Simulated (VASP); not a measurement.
# Ta13O2: core levels with PBE

The system is Ta13O2, a slab with vacuum.

```
Ta O
1.0
     4.69519    0.00000    0.00000
    -2.34759    4.06615    0.00000
     0.00000    0.00000   25.50082
Ta O
13 2
Direct
  0.00000 0.00000 0.28478
  0.66667 0.33333 0.30728
  0.33333 0.66667 0.34747
  0.00000 0.00000 0.38767
  0.66667 0.33333 0.42738
  0.33333 0.66667 0.46244
  0.00000 0.00000 0.50000
  0.66667 0.33333 0.53756
  0.33333 0.66667 0.57262
  0.00000 0.00000 0.61233
  0.66667 0.33333 0.65253
  0.33333 0.66667 0.69272
  0.00000 0.00000 0.71522
  0.33333 0.66667 0.76446
  0.66667 0.33333 0.23554
```

The cell was built by a generator and needn't be a form met in nature.

```
Program                : VASP 6.6.1
Task                   : core levels
Functional             : PBE
Potentials or basis    : VASP PAW PBE potentials, release 64 (Ta_pv, O)
Cutoff                 : 520 eV
k mesh                 : 8 × 8 × 1
Occupations            : methfessel-paxton, width 0.1 eV
Spin                   : no spin polarisation
Further INCAR settings : ALGO = Normal; EDIFF = 1e-06
```

* Largest force: 0.024 eV/Å
* Band gap on the k mesh: none (metal or under the smearing width)

Forces on the atoms (eV/Å):
```
Ta   0.000  0.000 -0.013
Ta   0.000  0.000  0.004
Ta   0.000  0.000  0.024
Ta   0.000  0.000 -0.007
Ta   0.000  0.000  0.024
Ta   0.000  0.000 -0.005
Ta   0.000  0.000  0.000
Ta   0.000  0.000  0.005
Ta   0.000  0.000 -0.024
Ta   0.000  0.000  0.007
Ta   0.000  0.000 -0.024
Ta   0.000  0.000 -0.004
Ta   0.000  0.000  0.013
O    0.000  0.000 -0.015
O    0.000  0.000  0.015
```

Levels at points of the mesh, in eV from the Fermi level:
```csv
k point,band 73,band 74,band 75,band 76,band 77,band 78,band 79,band 80,band 81,band 82
"(0.00, 0.00, 0.00)",-0.93,-0.93,-0.83,-0.55,-0.55,0.34,0.34,0.53,0.87,0.87
"(0.50, 0.00, 0.00)",-0.69,-0.62,-0.38,-0.35,-0.21,-0.07,0.00,0.39,0.67,0.69
```

Core levels (eV, on the scale of the bands):
| atom | levels |
| --- | --- |
| 1 Ta | 1s -67338.0, 2s -11563.7, 2p -10130.8, 3s -2645.2, 3p -2219.2, 3d -1723.0, 4s -535.2, 4p -395.5, 4d -216.9, 4f -19.5, 5s -67.7 |
| 2 Ta | 1s -67336.8, 2s -11562.6, 2p -10129.8, 3s -2644.2, 3p -2218.2, 3d -1722.0, 4s -534.3, 4p -394.6, 4d -216.0, 4f -18.7, 5s -67.0 |
| 3 Ta | 1s -67337.3, 2s -11563.1, 2p -10130.3, 3s -2644.6, 3p -2218.6, 3d -1722.4, 4s -534.7, 4p -395.0, 4d -216.4, 4f -19.0, 5s -67.2 |
| 4 Ta | 1s -67336.7, 2s -11562.4, 2p -10129.6, 3s -2643.9, 3p -2218.0, 3d -1721.7, 4s -534.0, 4p -394.3, 4d -215.7, 4f -18.4, 5s -66.6 |
| 5 Ta | 1s -67336.9, 2s -11562.6, 2p -10129.8, 3s -2644.2, 3p -2218.2, 3d -1722.0, 4s -534.2, 4p -394.6, 4d -215.9, 4f -18.6, 5s -66.8 |
| 6 Ta | 1s -67336.8, 2s -11562.6, 2p -10129.8, 3s -2644.1, 3p -2218.2, 3d -1721.9, 4s -534.2, 4p -394.5, 4d -215.9, 4f -18.5, 5s -66.8 |

Run time: 4.2 min on 8 MPI ranks on AMD EPYC 7R13 Processor (Zen 3) (shared host), peak memory 0.19 GiB a rank.

Caveat: an odd number of electrons without spin polarisation forces a metal; a magnetic or distorted state may lie lower. The run has no spin-orbit coupling, so splittings on Ta are missing.
